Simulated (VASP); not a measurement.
# LiCrN2 (Pmmn) in VASP: a series of runs

The runs below take LiCrN2 through single point, with PBE.

All numbers are computed with VASP 6.6.1; they aren't measurements. Logs are shortened: lines on timing, memory, paths and dates and some standing lists are left out, and cuts for length are marked.

**1. The cell of the first run**

Symmetry: Pmmn, No. 59, orthorhombic system. The conventional cell has a = 2.695 Å, b = 4.510 Å, c = 5.974 Å, α = 90.00°, β = 90.00°, γ = 90.00°. N (site symmetry mm2) has 2 Cr at 1.81 Å and 4 Li at 2.27 Å and 1 N at 2.45 Å within 2.5 Å. Within 2.5 Å of N (site symmetry mm2) lie 4 Cr at 1.83 to 2.27 Å and 2 Li at 2.17 Å and 1 N at 2.45 Å. Within 3.1 Å of Li (site symmetry mm2) lie 6 N at 2.17 to 2.27 Å and 6 Li at 2.69 to 3.07 Å and 6 Cr at 2.95 to 3.03 Å. Cr (site symmetry mm2) has 6 N at 1.81 to 2.27 Å within 2.4 Å.

**2. Single point, PBE, collinear spin, antiferromagnetic start**

INCAR

```
SYSTEM = LiCrN2
  PREC = Accurate
  ENCUT = 520
  EDIFF = 1E-6
  ISMEAR = -1
  SIGMA = 0.1242
  LREAL = Auto
  LASPH = .TRUE.
  NELM = 150
  ALGO = Normal
  ISIF = 2
  LWAVE = .FALSE.
  LCHARG = .FALSE.
  ISPIN = 2
  MAGMOM = 0 0 0 0 0 0 0 0 0 0 0 0 3 -3 3 -3
  LORBIT = 11
  LMAXMIX = 4
  GGA = PE
  NBANDS = 68
```

KPOINTS

```
regular mesh
0
G
  7 2 4
  0 0 0
```

POSCAR

```
LiCrN2
1.0
    2.6947113500      0.0000000000      0.0000000000
    0.0000000000     11.9475890800      0.0000000000
    0.0000000000      0.0000000000      4.5100358300
N Li Cr
8 4 4
Direct
    0.2500000000      0.0860000000      0.7500000000
    0.2500000000      0.5860000000      0.7500000000
    0.7500000000      0.4140000000      0.2500000000
    0.7500000000      0.9140000000      0.2500000000
    0.2500000000      0.2910000000      0.7500000000
    0.2500000000      0.7910000000      0.7500000000
    0.7500000000      0.2090000000      0.2500000000
    0.7500000000      0.7090000000      0.2500000000
    0.2500000000      0.0665000000      0.2500000000
    0.2500000000      0.5665000000      0.2500000000
    0.7500000000      0.4335000000      0.7500000000
    0.7500000000      0.9335000000      0.7500000000
    0.2500000000      0.3132500000      0.2500000000
    0.2500000000      0.8132500000      0.2500000000
    0.7500000000      0.1867500000      0.7500000000
    0.7500000000      0.6867500000      0.7500000000
```

Potentials or basis: VASP PAW PBE potentials, release 64 (N, Li_sv, Cr_pv).

On the command line:

```bash
> cat potpaw_PBE.64/N/POTCAR potpaw_PBE.64/Li_sv/POTCAR potpaw_PBE.64/Cr_pv/POTCAR > POTCAR
> mpirun -np 1 vasp_std > vasp.out
```

OUTCAR:

```text
SYSTEM = LiCrN2
   PREC = Accurate
   ENCUT = 520
   EDIFF = 1E-6
   ISMEAR = -1
   LREAL = Auto
   LASPH = .TRUE.
   NELM = 150
   ISIF = 2
   ISPIN = 2
   LORBIT = 11
   GGA = PE

 ion  position               nearest neighbor table
   1  0.250  0.086  0.750-  15 1.81  15 1.81
   2  0.250  0.586  0.750-  16 1.81  16 1.81
   3  0.750  0.414  0.250-  13 1.81  13 1.81
   4  0.750  0.914  0.250-  14 1.81  14 1.81
   5  0.250  0.291  0.750-  15 1.83  15 1.83  11 2.17  11 2.17  13 2.27  13 2.27
   6  0.250  0.791  0.750-  16 1.83  16 1.83  12 2.17  12 2.17  14 2.27  14 2.27
   7  0.750  0.209  0.250-  13 1.83  13 1.83   9 2.17   9 2.17  15 2.27  15 2.27
   8  0.750  0.709  0.250-  14 1.83  14 1.83  10 2.17  10 2.17  16 2.27  16 2.27
   9  0.250  0.066  0.250-   7 2.17   7 2.17
  10  0.250  0.566  0.250-   8 2.17   8 2.17
  11  0.750  0.434  0.750-   5 2.17   5 2.17
  12  0.750  0.934  0.750-   6 2.17   6 2.17
  13  0.250  0.313  0.250-   3 1.81   3 1.81   7 1.83   7 1.83   5 2.27   5 2.27  15 3.03  15 3.03
                            15 3.03  15 3.03
  14  0.250  0.813  0.250-   4 1.81   4 1.81   8 1.83   8 1.83   6 2.27   6 2.27  16 3.03  16 3.03
                            16 3.03  16 3.03
  15  0.750  0.187  0.750-   1 1.81   1 1.81   5 1.83   5 1.83   7 2.27   7 2.27  13 3.03  13 3.03
[... 11 lines left out ...]
 A1 = (  -2.6947113500,   0.0000000000,   0.0000000000)
 A2 = (   0.0000000000,   0.0000000000,   4.5100358300)
 A3 = (   0.0000000000,  11.9475890800,   0.0000000000)

Analysis of symmetry for initial positions (statically):
=====================================================================
 Subroutine PRICEL returns following result:

  LATTYP: Found a simple orthorhombic cell.
 ALAT       =     2.6947113500
 B/A-ratio  =     1.6736619416
 C/A-ratio  =     2.2168587890
[... 12 lines left out ...]
 Subroutine GETGRP returns: Found  8 space group operations
 (whereof  2 operations were pure point group operations)
 out of a pool of  8 trial point group operations.

The static configuration has the point symmetry S_2 .
 The point group associated with its full space group is D_2h.

Analysis of symmetry for dynamics (positions and initial velocities):
=====================================================================
 Subroutine PRICEL returns following result:

  LATTYP: Found a simple orthorhombic cell.
 ALAT       =     2.6947113500
 B/A-ratio  =     1.6736619416
 C/A-ratio  =     2.2168587890
[... 12 lines left out ...]
 Subroutine GETGRP returns: Found  8 space group operations
 (whereof  2 operations were pure point group operations)
 out of a pool of  8 trial point group operations.

The dynamic configuration has the point symmetry S_2 .
 The point group associated with its full space group is D_2h.

Analysis of structural, dynamic, and magnetic symmetry:
=====================================================================
 Subroutine PRICEL returns following result:

  LATTYP: Found a simple orthorhombic cell.
 ALAT       =     2.6947113500
 B/A-ratio  =     1.6736619416
 C/A-ratio  =     2.2168587890
[... 12 lines left out ...]
 Subroutine GETGRP returns: Found  8 space group operations
 (whereof  2 operations were pure point group operations)
 out of a pool of  8 trial point group operations.

The overall configuration has the point symmetry S_2 .
 The point group associated with its full space group is D_2h.

 Subroutine INISYM returns: Found  8 space group operations
 (whereof  2 operations are pure point group operations),
 and found     2 'primitive' translations

----------------------------------------------------------------------------------------

                                     Primitive cell

  volume of cell :      72.6010

  direct lattice vectors                    reciprocal lattice vectors
    -2.694711350  0.000000000  0.000000000    -0.371097261  0.000000000  0.000000000
     0.000000000  0.000000000  4.510035830     0.000000000  0.000000000  0.221727728
     0.000000000  5.973794540  0.000000000     0.000000000  0.167397789  0.000000000

  length of vectors
     2.694711350  4.510035830  5.973794540     0.371097261  0.221727728  0.167397789

  position of ions in fractional coordinates (direct lattice)
     0.750000000  0.750000000  0.172000000
     0.250000000  0.250000000  0.828000000
     0.750000000  0.750000000  0.582000000
     0.250000000  0.250000000  0.418000000
     0.750000000  0.250000000  0.133000000
     0.250000000  0.750000000  0.867000000
     0.750000000  0.250000000  0.626500000
     0.250000000  0.750000000  0.373500000

  ion indices of the primitive-cell ions
   primitive index   ion index
                 1           1
                 2           4
                 3           5
                 4           7
                 5           9
                 6          12
                 7          13
                 8          15

----------------------------------------------------------------------------------------

 KPOINTS: regular mesh

Automatic generation of k-mesh.
 Grid dimensions read from file:
 generate k-points for:    7    2    4

 Generating k-lattice:

  Cartesian coordinates                     Fractional coordinates (reciprocal lattice)
     0.053013894  0.000000000  0.000000000     0.142857143  0.000000000  0.000000000
     0.000000000  0.041849447  0.000000000     0.000000000  0.500000000  0.000000000
     0.000000000  0.000000000  0.055431932     0.000000000  0.000000000  0.250000000

  Length of vectors
     0.053013894  0.041849447  0.055431932

  Shift w.r.t. Gamma in fractional coordinates (k-lattice)
     0.000000000  0.000000000  0.000000000

 Subroutine IBZKPT returns following result:
 ===========================================

 Found     24 irreducible k-points:

 Following reciprocal coordinates:
            Coordinates               Weight
  0.000000  0.000000  0.000000      1.000000
  0.142857  0.000000  0.000000      2.000000
  0.285714  0.000000  0.000000      2.000000
  0.428571  0.000000  0.000000      2.000000
  0.000000  0.500000  0.000000      1.000000
  0.142857  0.500000  0.000000      2.000000
[... 16 lines left out ...]
  0.285714  0.500000  0.500000      2.000000
  0.428571  0.500000  0.500000      2.000000
   k-points           NKPTS =     24   k-points in BZ     NKDIM =     24   number of bands    NBANDS=     68
   number of dos      NEDOS =    301   number of ions     NIONS =     16
   total plane-waves  NPLWV =  64800
   dimension x,y,z NGX =    20 NGY =   90 NGZ =   36
   dimension x,y,z NGXF=    40 NGYF=  180 NGZF=   72
   ions per type =               8   4   4
   NGX,Y,Z   is equivalent  to a cutoff of  12.34, 12.52, 13.27 a.u.
   NGXF,Y,Z  is equivalent  to a cutoff of  24.68, 25.05, 26.54 a.u.
 SYSTEM =  LiCrN2
   PREC   = accura    normal or accurate (medium, high low for compatibility)
   ISTART =      0    job   : 0-new  1-cont  2-samecut
   ICHARG =      2    charge: 1-file 2-atom 10-const
   ISPIN  =      2    spin polarized calculation?
   LNONCOLLINEAR =      F non collinear calculations
   LSORBIT =      F    spin-orbit coupling
   LASPH  =      T    aspherical Exc in radial PAW
   ENCUT  =  520.0 eV  38.22 Ry    6.18 a.u.   5.01 22.21  8.39*2*pi/ulx,y,z
   NELM   =    150;   NELMIN=  2; NELMDL= -5     # of ELM steps
   EDIFF  = 0.1E-05   stopping-criterion for ELM
   LREAL  =      T    real-space projection
   EDIFFG = 0.1E-04   stopping-criterion for IOM
   NSW    =      0    number of steps for IOM
   IBRION =     -1    ionic relax: 0-MD 1-quasi-New 2-CG
   NFREE  =      0    steps in history (QN), initial steepest desc. (CG)
   ISIF   =      2    stress and relaxation
   ISYM   =      2    0-nonsym 1-usesym 2-fastsym
   POTIM  = 0.5000    time-step for ionic-motion
   TEBEG  =    0.0;   TEEND  =   0.0 temperature during run
   PSTRESS=    0.0 pullay stress
   NELECT =     100.0000    total number of electrons
   NUPDOWN=      -1.0000    fix difference up-down
   EMIN   =  10.00;   EMAX   =-10.00  energy-range for DOS
   EFERMI =   0.00;   METHOD = LEGACY
   ISMEAR =    -1;   SIGMA  =   0.12  broadening in eV -4-tet -1-fermi 0-gaus
   EFERMI_NEDOS =   21; number of points for ismear=-14 and -15
   IALGO  =     38    algorithm
   IMIX   =      4    mixing-type and parameters
     AMIX     =   0.40;   BMIX     =  1.00
     AMIX_MAG =   1.60;   BMIX_MAG =  1.00
  volume/ion in A,a.u.               =       9.08        61.24
  Fermi-wavevector in a.u.,A,eV,Ry     =   1.445719  2.732013 28.437597  2.090104
  Thomas-Fermi vector in A             =   2.563869
   LORBIT       =     11    0 simple, 1 ext, 2 COOP (PROOUT), +10 PAW based schemes
   GGA     = PE    functional components
   LHFCALC =     F    Hartree Fock is set to
   AEXX    =    0.0000 exact exchange contribution
   IVDW    =     0    specifies the selected vdW correction
   LEPSILON=     F    determine dielectric tensor
   LRPA    =     F    only Hartree local field effects (RPA)
 spin polarized calculation
  energy-cutoff  :      520.00
  volume of cell :      145.20
 maximum number of plane-waves:      3942
   NGX = 11   NGY = 45   NGZ = 17

 number of electron     100.0000000 magnetization      -0.0000000

 number of electron      99.9999970 magnetization       0.0000000

 number of electron      99.9999970 magnetization      -0.0000000

 Free energy of the ion-electron system (eV)
  ---------------------------------------------------
  ext. energy  EPLUGINS =         0.00000000
  ---------------------------------------------------
  free energy    TOTEN  =      -115.34668432 eV

  energy without entropy =     -115.00135023  energy(sigma->0) =     -115.17401728

 E-fermi :   6.2243     XC(G=0): -11.5063

 val. band max:        6.2157040557   @ k =   0.2857   0.5000   0.0000
 cond. band min:       6.2422394356   @ k =   0.4286   0.5000   0.2500
 fundamental gap:      0.0265353799
 Fermi energy:         6.2242786225

 spin component 1

 k-point     1 :       0.0000    0.0000    0.0000
  band No.  band energies     occupation
      1     -38.7589      1.00000
      2     -38.7575      1.00000
      3     -38.7438      1.00000
      4     -38.7432      1.00000
      5     -38.4189      1.00000
      6     -38.4082      1.00000
[... 1549 lines left out ...]
     61       9.6115      0.00000
     62       9.6115      0.00000
 Fermi energy:         6.2242786225

 spin component 2

 k-point     1 :       0.0000    0.0000    0.0000
  band No.  band energies     occupation
      1     -38.7589      1.00000
      2     -38.7575      1.00000
      3     -38.7438      1.00000
      4     -38.7432      1.00000
      5     -38.4189      1.00000
      6     -38.4082      1.00000
[... 1549 lines left out ...]
     61       9.6115      0.00000
     62       9.6115      0.00000
 [bands above 62 left out]

------------------------ aborting loop because EDIFF is reached ----------------------------------------

  FORCE on cell =-STRESS in cart. coord.  units (eV):
  Direction    XX          YY          ZZ          XY          YZ          ZX
  --------------------------------------------------------------------------------------
  -------------------------------------------------------------------------------------
  Total       20.9801223     22.2682599    -14.6439577      0.0000000      0.0000000      0.0000000
  in kB      231.4973777    245.7108543   -161.5833202      0.0000000      0.0000000      0.0000000
  external PRESSURE =     105.2083039 kB  Pullay stress =       0.0000000 kB

 VOLUME and BASIS-vectors are now :
 -----------------------------------------------------------------------------
  energy-cutoff  :      520.00
  volume of cell :      145.20
      direct lattice vectors                 reciprocal lattice vectors
     2.694711350  0.000000000  0.000000000     0.371097261  0.000000000  0.000000000
     0.000000000 11.947589080  0.000000000     0.000000000  0.083698895  0.000000000
     0.000000000  0.000000000  4.510035830     0.000000000  0.000000000  0.221727728

 POSITION                                       TOTAL-FORCE (eV/Angst)
 -----------------------------------------------------------------------------------
      0.67368      1.02749      3.38253        -0.000000     -2.117516     -0.000000
      0.67368      7.00129      3.38253        -0.000000     -2.117516     -0.000000
      2.02103      4.94630      1.12751        -0.000000      2.117516     -0.000000
      2.02103     10.92010      1.12751        -0.000000      2.117516     -0.000000
      0.67368      3.47675      3.38253         0.000000      3.804665     -0.000000
      0.67368      9.45054      3.38253         0.000000      3.804665     -0.000000
[... 8 lines left out ...]
      2.02103      2.23121      3.38253         0.000000     -1.891810      0.000000
      2.02103      8.20501      3.38253         0.000000     -1.891810     -0.000000
 -----------------------------------------------------------------------------------
    total drift:                               -0.000000      0.000000     -0.000000

  FREE ENERGIE OF THE ION-ELECTRON SYSTEM (eV)
  ---------------------------------------------------
  free  energy   TOTEN  =      -115.3466843187 eV

  energy  without entropy=     -115.0013502325  energy(sigma->0) =     -115.17401728

 total charge

# of ion       s       p       d       tot
------------------------------------------
    1        1.292   2.415   0.000   3.706
    2        1.292   2.415   0.000   3.706
    3        1.292   2.415   0.000   3.706
    4        1.292   2.415   0.000   3.706
    5        1.274   2.455   0.000   3.729
    6        1.274   2.455   0.000   3.729
[... 8 lines left out ...]
   15        0.408   6.593   4.291  11.293
   16        0.408   6.593   4.291  11.293
--------------------------------------------------
tot         19.955  46.056  17.165  83.176

 magnetization (x)

# of ion       s       p       d       tot
------------------------------------------
    1       -0.004  -0.135   0.000  -0.139
    2        0.004   0.135   0.000   0.139
    3       -0.004  -0.135   0.000  -0.139
    4        0.004   0.135   0.000   0.139
    5       -0.001  -0.046   0.000  -0.047
    6        0.001   0.046   0.000   0.047
[... 8 lines left out ...]
   15        0.022   0.007   1.064   1.093
   16       -0.022  -0.007  -1.064  -1.093
--------------------------------------------------
tot          0.000   0.000   0.000   0.000
```

Run time: 15 min. Hardware: 1 thread of Intel Xeon Platinum 8559C (Emerald Rapids), shared host; peak memory 0.48 GiB.

Results:

| Property | Result |
| --- | --- |
| Free energy | -115.3467 eV |
| Largest force | 3.805 eV/Å |
| Band gap on the k mesh | zero (filled and empty bands overlap) |
| Net moment | 0.00 μB per cell |
| Site moments | N -0.14, +0.14, -0.05, +0.05 (each value once); Li -0.00, +0.00 (each value once); Cr +1.09, -1.09 (each value once) μB |
| Valence electrons inside the program's atomic spheres | N 3.71, 3.73 (each value once); Li 2.07; Cr 11.29 |

Forces on the atoms (eV/Å):
```
N    0.000 -2.118  0.000
N    0.000 -2.118  0.000
N    0.000  2.118  0.000
N    0.000  2.118  0.000
N    0.000  3.805  0.000
N    0.000  3.805  0.000
N    0.000 -3.805  0.000
N    0.000 -3.805  0.000
Li   0.000 -0.236  0.000
Li   0.000 -0.236  0.000
Li   0.000  0.236  0.000
Li   0.000  0.236  0.000
Cr   0.000  1.892  0.000
Cr   0.000  1.892  0.000
Cr   0.000 -1.892  0.000
Cr   0.000 -1.892  0.000
```

Caveat: the cutoff is under 1.25 times the usual one of these potentials, so pressure, stress and relaxed cells hold a basis-set (Pulay) error; the antiferromagnetic order is the one typed at the start, and another may lie lower; forces of over 1 eV/Å act on the atoms, so gaps and moduli don't describe the material at rest. With open d or f shells a metallic result of PBE can be an artefact of self-interaction; +U or a hybrid may open a gap.

**3. Single point, PBE, collinear spin, ferromagnetic start**

INCAR

```
SYSTEM = LiCrN2
PREC = Accurate
ENCUT = 520
EDIFF = 1E-6
ISMEAR = -1
SIGMA = 0.1242
LREAL = Auto
LASPH = .True.
NELM = 150
ALGO = Normal
ISIF = 2
LWAVE = .False.
LCHARG = .False.
ISPIN = 2
MAGMOM = 0 0 0 0 0 0 0 0 0 0 0 0 3 3 3 3
LORBIT = 11
LMAXMIX = 4
GGA = PE
NBANDS = 68
```

KPOINTS

```
regular mesh
0
Gamma
  7 2 4
  0 0 0
```

POSCAR is that of step 2.

Potentials or basis: VASP PAW PBE potentials, release 64 (N, Li_sv, Cr_pv).

On the command line:

```bash
> cat potpaw_PBE.64/N/POTCAR potpaw_PBE.64/Li_sv/POTCAR potpaw_PBE.64/Cr_pv/POTCAR > POTCAR
> mpirun -np 1 vasp_std > vasp.out
```

Wall time 10 min (1 thread of AMD EPYC 9R45 (Zen 5), shared host); peak memory 0.45 GiB.

Results (log left out):

```yaml
Free_energy: -115.3583 eV
Largest_force: 3.804 eV/Å
Net_moment: 3.53 μB per cell
Site_moments: N -0.15, -0.05 (each value once); Li -0.00; Cr +1.11 μB
Valence_electrons_inside_the_program's_atomic_spheres: N 3.71, 3.73 (each value once); Li 2.07; Cr 11.29
```

Forces in eV/Å, atoms in the order of the input:
```
N    0.000 -2.141  0.000
N    0.000 -2.141  0.000
N    0.000  2.141  0.000
N    0.000  2.141  0.000
N    0.000  3.804  0.000
N    0.000  3.804  0.000
N    0.000 -3.804  0.000
N    0.000 -3.804  0.000
Li   0.000 -0.239  0.000
Li   0.000 -0.239  0.000
Li   0.000  0.239  0.000
Li   0.000  0.239  0.000
Cr   0.000  1.874  0.000
Cr   0.000  1.874  0.000
Cr   0.000 -1.874  0.000
Cr   0.000 -1.874  0.000
```

Levels at points of the mesh, in eV from the Fermi level:
Spin up:
```tsv
k point	band 50	band 51	band 52	band 53	band 54	band 55
(0.00, 0.00, 0.00)	-0.67	-0.58	-0.29	-0.11	-0.05	0.23
(0.00, 0.50, 0.00)	-0.61	-0.48	-0.48	-0.12	-0.12	0.26
(0.00, 0.00, 0.50)	-0.23	-0.04	-0.04	0.20	0.20	0.22
(0.00, 0.50, 0.50)	-0.13	-0.13	-0.13	0.21	0.21	0.21
```
Spin down:
```csv
k point,band 46,band 47,band 48,band 49,band 50,band 51
"(0.00, 0.00, 0.00)",-0.48,-0.20,-0.05,0.04,0.09,0.18
"(0.00, 0.50, 0.00)",-0.63,-0.07,-0.07,0.07,0.07,0.18
"(0.00, 0.00, 0.50)",-0.68,-0.68,-0.68,0.53,0.53,0.57
"(0.00, 0.50, 0.50)",-0.71,-0.71,-0.71,0.55,0.55,0.55
```

Caveat: the cutoff is under 1.25 times the usual one of these potentials, so pressure, stress and relaxed cells hold a basis-set (Pulay) error; the run started ferromagnetic, and an antiferromagnetic order may lie lower in energy; forces of over 1 eV/Å act on the atoms, so gaps and moduli don't describe the material at rest.

The gap in the log of VASP goes by the Fermi energy; the results here count the filled bands.